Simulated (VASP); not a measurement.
All values below come from SCAN meta-GGA, VASP's PBE PAW potentials (set 64) (plane waves; VASP 6.6.1).

VASP ran on this input.

**KPOINTS**
```
kpoints
0
Gamma
5 5 7
```

File POSCAR:
```
ZnF2
1.0
  4.7309301554   0.0000000000   0.0000000000
  0.0000000000   4.7309301554   0.0000000000
  0.0000000000   0.0000000000   3.1558122865
Zn F
2 4
Cartesian
  0.0000000000   0.0000000000   0.0000000000
  2.3654650777   2.3654650777   1.5779061432
  1.4337163316   1.4337163316   3.1558122865
  3.7991814093   0.9317487461   1.5779061432
  0.9317487461   3.7991814093   1.5779061432
  3.2972138238   3.2972138238   0.0000000000
```

INCAR:
```
SYSTEM = ZnF2
PREC = Accurate
ENCUT = 520
EDIFF = 1E-7
NELM = 100
ALGO = Normal
LREAL = .FALSE.
LASPH = .TRUE.
ISMEAR = 0
SIGMA = 0.05
METAGGA = SCAN
LMIXTAU = .TRUE.
LMAXMIX = 4
LWAVE = .FALSE.
LCHARG = .FALSE.
ISIF = 4
IBRION = 2
NSW = 30
EDIFFG = -0.01
```

POTCAR, in this order: Zn F (PBE.64 set). Program: vasp_std.

Output

File OUTCAR:
```
 ion  position               nearest neighbor table
   1  0.000  0.000  0.000-   3 2.03   6 2.03   5 2.06   4 2.06   4 2.06   5 2.06
   2  0.500  0.500  0.500-   4 2.03   5 2.03   3 2.06   6 2.06   3 2.06   6 2.06
   3  0.303  0.303  0.000-   1 2.03   2 2.06   2 2.06
   4  0.803  0.197  0.500-   2 2.03   1 2.06   1 2.06
   5  0.197  0.803  0.500-   2 2.03   1 2.06   1 2.06
   6  0.697  0.697  0.000-   1 2.03   2 2.06   2 2.06
  LATTYP: Found a simple tetragonal cell.
 ALAT       =     4.7309301554
 C/A-ratio  =     0.6670595809
 Subroutine PRICEL returns:
 Original cell was already a primitive cell.
 Subroutine GETGRP returns: Found 16 space group operations
The static configuration has the point symmetry D_2h.
 The point group associated with its full space group is D_4h.
The dynamic configuration has the point symmetry D_2h.
 Subroutine INISYM returns: Found 16 space group operations
 Subroutine IBZKPT returns following result:
 Found     24 irreducible k-points:

 Following reciprocal coordinates:
            Coordinates               Weight
  0.000000  0.000000  0.000000      1.000000
  0.200000  0.000000  0.000000      4.000000
  0.400000  0.000000  0.000000      4.000000
...
```

### OSZICAR
```
       N       E                     dE             d eps       ncg     rms          rms(c)
DAV:   1     0.570273200017E+03    0.57027E+03   -0.28180E+04  1504   0.232E+03
DAV:   2    -0.713553047203E+00   -0.57099E+03   -0.54705E+03  1651   0.549E+02
DAV:   3    -0.688023992055E+02   -0.68089E+02   -0.67239E+02  1719   0.199E+02
DAV:   4    -0.702406343481E+02   -0.14382E+01   -0.14364E+01  1719   0.314E+01
DAV:   5    -0.702522760756E+02   -0.11642E-01   -0.11640E-01  1719   0.273E+00    0.138E+01
DAV:   6    -0.584948068897E+02    0.11757E+02   -0.35102E+00  2087   0.450E+01    0.927E+00
DAV:   7    -0.559169364408E+02    0.25779E+01   -0.50401E+00  2098   0.261E+01    0.462E+00
DAV:   8    -0.651010639709E+02   -0.91841E+01   -0.32759E+00  2208   0.439E+01    0.137E+00
DAV:   9    -0.549678696611E+02    0.10133E+02   -0.15703E+00  2143   0.378E+01    0.101E+00
DAV:  10    -0.560796988578E+02   -0.11118E+01   -0.11005E+00  1516   0.104E+01    0.107E+00
DAV:  11    -0.560561937604E+02    0.23505E-01   -0.46926E-02  1691   0.197E+00    0.110E+00
DAV:  12    -0.560526091683E+02    0.35846E-02   -0.23571E-03  2267   0.111E+00    0.897E-01
DAV:  13    -0.561604136841E+02   -0.10780E+00   -0.65640E-02  1550   0.529E+00    0.622E-01
DAV:  14    -0.561474323177E+02    0.12981E-01   -0.24984E-02  2102   0.367E+00    0.639E-01
DAV:  15    -0.561781417762E+02   -0.30709E-01   -0.15674E-02  1502   0.127E+00    0.663E-01
DAV:  16    -0.561801860192E+02   -0.20442E-02   -0.13539E-03  1734   0.778E-01    0.521E-01
DAV:  17    -0.561798022774E+02    0.38374E-03   -0.55171E-04  1663   0.812E-01    0.393E-01
DAV:  18    -0.561803080383E+02   -0.50576E-03   -0.57306E-04  2028   0.539E-01    0.297E-01
DAV:  19    -0.561806383757E+02   -0.33034E-03   -0.27728E-04  1736   0.212E-01    0.217E-01
DAV:  20    -0.561806089268E+02    0.29449E-04   -0.49832E-05  2121   0.155E-01    0.173E-01
DAV:  21    -0.561806041134E+02    0.48133E-05   -0.11040E-04  1624   0.393E-01    0.100E-01
DAV:  22    -0.561806312969E+02   -0.27183E-04   -0.61144E-05  2116   0.129E-01    0.705E-02
DAV:  23    -0.561806242599E+02    0.70369E-05   -0.12814E-05  2106   0.765E-02    0.468E-02
DAV:  24    -0.561806337124E+02   -0.94524E-05   -0.75489E-06  2212   0.968E-02    0.200E-02
DAV:  25    -0.561806386444E+02   -0.49321E-05   -0.78517E-06  2401   0.622E-02    0.461E-03
DAV:  26    -0.561806367673E+02    0.18771E-05   -0.21464E-06  1664   0.236E-02    0.600E-03
DAV:  27    -0.561806384193E+02   -0.16520E-05   -0.23826E-07  1172   0.173E-02    0.333E-03
DAV:  28    -0.561806381920E+02    0.22729E-06   -0.22280E-07  1068   0.119E-02    0.143E-03
DAV:  29    -0.561806383759E+02   -0.18396E-06   -0.26639E-07  1214   0.687E-03    0.612E-04
DAV:  30    -0.561806383636E+02    0.12305E-07   -0.77853E-08   828   0.294E-03
   1 F= -.56180638E+02 E0= -.56180638E+02  d E =-.561806E+02
       N       E                     dE             d eps       ncg     rms          rms(c)
DAV:   1    -0.561844911205E+02   -0.38527E-02   -0.25591E-01  1488   0.397E+00    0.449E-01
DAV:   2    -0.561823041514E+02    0.21870E-02   -0.88095E-03  1726   0.103E+00    0.267E-01
DAV:   3    -0.561808704030E+02    0.14337E-02   -0.25248E-03  1877   0.632E-01    0.349E-02
DAV:   4    -0.561817886568E+02   -0.91825E-03   -0.12220E-03  1488   0.408E-01    0.148E-02
DAV:   5    -0.561817889620E+02   -0.30523E-06   -0.52712E-04  1488   0.256E-01    0.114E-02
DAV:   6    -0.561819696730E+02   -0.18071E-03   -0.20065E-04  1488   0.162E-01    0.276E-03
DAV:   7    -0.561819702000E+02   -0.52699E-06   -0.26495E-05  1586   0.577E-02    0.112E-03
DAV:   8    -0.561819708336E+02   -0.63356E-06   -0.49272E-06  1502   0.236E-02    0.851E-04
DAV:   9    -0.561819699646E+02    0.86896E-06   -0.41859E-07  1548   0.849E-03    0.410E-04
DAV:  10    -0.561819701371E+02   -0.17244E-06   -0.76327E-08  1045   0.387E-03    0.267E-04
DAV:  11    -0.561819697292E+02    0.40786E-06   -0.74407E-08   926   0.356E-03    0.132E-04
DAV:  12    -0.561819698112E+02   -0.82056E-07   -0.92860E-09   786   0.142E-03
   2 F= -.56181970E+02 E0= -.56181970E+02  d E =-.133145E-02
       N       E                     dE             d eps       ncg     rms          rms(c)
DAV:   1    -0.561833412903E+02   -0.13716E-02   -0.95181E-02  1488   0.242E+00    0.274E-01
DAV:   2    -0.561825237016E+02    0.81759E-03   -0.32729E-03  1726   0.629E-01    0.163E-01
DAV:   3    -0.561819902541E+02    0.53345E-03   -0.96584E-04  1869   0.391E-01    0.212E-02
DAV:   4    -0.561823467647E+02   -0.35651E-03   -0.47677E-04  1488   0.255E-01    0.912E-03
DAV:   5    -0.561823431956E+02    0.35691E-05   -0.19726E-04  1488   0.157E-01    0.693E-03
DAV:   6    -0.561824087940E+02   -0.65598E-04   -0.75774E-05  1488   0.990E-02    0.165E-03
DAV:   7    -0.561824090136E+02   -0.21964E-06   -0.99107E-06  1586   0.352E-02    0.674E-04
DAV:   8    -0.561824088989E+02    0.11469E-06   -0.16786E-06  1488   0.137E-02    0.506E-04
DAV:   9    -0.561824082459E+02    0.65301E-06   -0.16568E-07  1101   0.557E-03    0.286E-04
DAV:  10    -0.561824085271E+02   -0.28117E-06   -0.41385E-08   884   0.345E-03    0.174E-04
DAV:  11    -0.561824082908E+02    0.23634E-06   -0.21872E-08   919   0.194E-03    0.500E-05
DAV:  12    -0.561824082885E+02    0.22274E-08   -0.32438E-09   765   0.667E-04
   3 F= -.56182408E+02 E0= -.56182408E+02  d E =-.176992E-02
       N       E                     dE             d eps       ncg     rms          rms(c)
DAV:   1    -0.561862462901E+02   -0.38380E-02   -0.38147E-01  1488   0.485E+00    0.549E-01
DAV:   2    -0.561829661808E+02    0.32801E-02   -0.13130E-02  1726   0.127E+00    0.327E-01
DAV:   3    -0.561808141678E+02    0.21520E-02   -0.36985E-03  1877   0.767E-01    0.432E-02
DAV:   4    -0.561821735348E+02   -0.13594E-02   -0.17689E-03  1488   0.491E-01    0.180E-02
DAV:   5    -0.561821675333E+02    0.60015E-05   -0.79613E-04  1488   0.316E-01    0.141E-02
DAV:   6    -0.561824528808E+02   -0.28535E-03   -0.30409E-04  1488   0.199E-01    0.338E-03
DAV:   7    -0.561824555682E+02   -0.26875E-05   -0.42674E-05  1586   0.736E-02    0.139E-03
DAV:   8    -0.561824568297E+02   -0.12615E-05   -0.68288E-06  1488   0.275E-02    0.105E-03
DAV:   9    -0.561824560273E+02    0.80239E-06   -0.64741E-07  1663   0.106E-02    0.416E-04
DAV:  10    -0.561824561733E+02   -0.14597E-06   -0.15471E-07  1024   0.474E-03    0.298E-04
DAV:  11    -0.561824556688E+02    0.50447E-06   -0.13670E-07   912   0.454E-03    0.233E-04
DAV:  12    -0.561824557736E+02   -0.10475E-06   -0.14542E-08   765   0.193E-03    0.709E-05
DAV:  13    -0.561824557567E+02    0.16866E-07   -0.36292E-09   744   0.703E-04
   4 F= -.56182456E+02 E0= -.56182456E+02  d E =-.181739E-02
       N       E                     dE             d eps       ncg     rms          rms(c)
DAV:   1    -0.561837718814E+02   -0.13161E-02   -0.11187E-01  1488   0.262E+00    0.297E-01
DAV:   2    -0.561828254436E+02    0.94644E-03   -0.38313E-03  1733   0.676E-01    0.177E-01
DAV:   3    -0.561820145863E+02    0.81086E-03   -0.11590E-03  1901   0.422E-01    0.224E-02
DAV:   4    -0.561824880830E+02   -0.47350E-03   -0.57569E-04  1488   0.277E-01    0.973E-03
DAV:   5    -0.561824675626E+02    0.20520E-04   -0.24334E-04  1488   0.174E-01    0.740E-03
DAV:   6    -0.561825681957E+02   -0.10063E-03   -0.10163E-04  1488   0.114E-01    0.172E-03
DAV:   7    -0.561825691502E+02   -0.95454E-06   -0.11556E-05  1586   0.380E-02    0.629E-04
DAV:   8    -0.561825697230E+02   -0.57282E-06   -0.14917E-06  1502   0.128E-02    0.520E-04
DAV:   9    -0.561825704490E+02   -0.72595E-06   -0.93464E-08  1108   0.430E-03    0.264E-04
DAV:  10    -0.561825703148E+02    0.13421E-06   -0.25054E-08   835   0.260E-03    0.118E-04
DAV:  11    -0.561825704606E+02   -0.14581E-06   -0.13148E-08   821   0.143E-03    0.542E-05
DAV:  12    -0.561825704517E+02    0.89276E-08   -0.26044E-09   744   0.649E-04
   5 F= -.56182570E+02 E0= -.56182570E+02  d E =-.193209E-02
```

File OUTCAR:
```
------------------------ aborting loop because EDIFF is reached ----------------------------------------
  FORCE on cell =-STRESS in cart. coord.  units (eV):
  Direction    XX          YY          ZZ          XY          YZ          ZX
  --------------------------------------------------------------------------------------
  Total       -1.3760785     -1.3760785     -1.3635822     -0.0000000      0.0000000      0.0000000
  in kB      -31.2140104    -31.2140104    -30.9305530     -0.0000000      0.0000000      0.0000000
  external PRESSURE =     -31.1195246 kB  Pullay stress =       0.0000000 kB
  volume of cell :       70.63
      direct lattice vectors                 reciprocal lattice vectors
     4.745440222  0.000000000  0.000000000     0.210728605 -0.000000000  0.000000000
     0.000000000  4.745440222  0.000000000    -0.000000000  0.210728605  0.000000000
     0.000000000  0.000000000  3.136542825     0.000000000  0.000000000  0.318822365
 POSITION                                       TOTAL-FORCE (eV/Angst)
 -----------------------------------------------------------------------------------
      0.00000      0.00000      0.00000         0.000000      0.000000      0.000000
      2.37272      2.37272      1.56827         0.000000      0.000000      0.000000
      1.44012      1.44012      0.00000         0.006270      0.006270     -0.000000
      3.81284      0.93260      1.56827         0.006270     -0.006270      0.000000
      0.93260      3.81284      1.56827        -0.006270      0.006270     -0.000000
      3.30532      3.30532      0.00000        -0.006270     -0.006270      0.000000
 -----------------------------------------------------------------------------------
    total drift:                                0.000000      0.000000     -0.000000
  FREE ENERGIE OF THE ION-ELECTRON SYSTEM (eV)
  ---------------------------------------------------
  free  energy   TOTEN  =       -56.1825704517 eV

  energy  without entropy=      -56.1825704517  energy(sigma->0) =      -56.18257045

 reached required accuracy - stopping structural energy minimisation
```
(Selected blocks of OUTCAR.)

CONTCAR:
```
ZnF2
   1.00000000000000
     4.7454402222694556    0.0000000000000000    0.0000000000000000
     0.0000000000000000    4.7454402222694556    0.0000000000000000
     0.0000000000000000    0.0000000000000000    3.1365428245165550
  Zn              F
     2     4
Direct
     0.0000000000000000    0.0000000000000000    0.0000000000000000
     0.5000000000000000    0.5000000000000000    0.5000000000000000
     0.3034743883189899    0.3034743883189899    0.0000000000000000
     0.8034743883189899    0.1965256116810101    0.5000000000000000
     0.1965256116810101    0.8034743883189899    0.5000000000000000
     0.6965256116810101    0.6965256116810101    0.0000000000000000
```

The compound is ZnF2 in the rutile structure. This cell is one point of a volume scan, at 1.03 of the reference volume. Symmetry was kept, so distortions that lower it aren't found.
